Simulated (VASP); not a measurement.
Data:

```xyz
4
Lattice="1.9890 -3.4451 0.0000 1.9890 3.4451 0.0000 0.0000 0.0000 5.4379" Properties=species:S:1:pos:R:3 pbc="T T T"
Mn     0.0000     0.0000     2.7190
Mn     0.0000     0.0000     0.0000
Sb     1.9890     1.1484     1.3595
Sb     1.9890    -1.1484     4.0785
```
Starting moments (μB, in the order of the record's atoms Mn Mn Sb Sb): 2.8 2.8 -0.1 -0.1.

Method: PBEsol GGA, VASP's PBE PAW potentials (set 64) (plane waves; VASP). Run with 480 eV cut-off, 8×8×6 Γ-centred mesh, first-order Methfessel-Paxton smearing of 0.10 eV, potentials Mn_pv Sb.

Unless said otherwise, spin-orbit coupling is left out, though it shifts the bands of the heavy elements here.

Q: Estimate the cell moment, energy per atom (σ→0), band gap (on the k-mesh) with the smallest direct gap where there is one.

A: 
```
Quantity                                                     Value
------------------------  ----------------------------------------
band gap (on the k-mesh)  none (metal, semimetal or under 0.01 eV)
cell moment                                                5.58 μB
energy per atom (σ→0)                               -7.122 eV/atom
```

Q: Give the moment on each site (PAW-sphere projection).

A: 
```json
[
 {"site": "Mn1", "moment (μB)": "2.82"},
 {"site": "Mn2", "moment (μB)": "2.82"},
 {"site": "Sb3", "moment (μB)": "-0.11"},
 {"site": "Sb4", "moment (μB)": "-0.11"}
]
```

Total energies compare only between runs with the same potentials, cut-off and functional.

The compound is MnSb in the NiAs type structure. It was relaxed first, which changed the volume by -13 %.
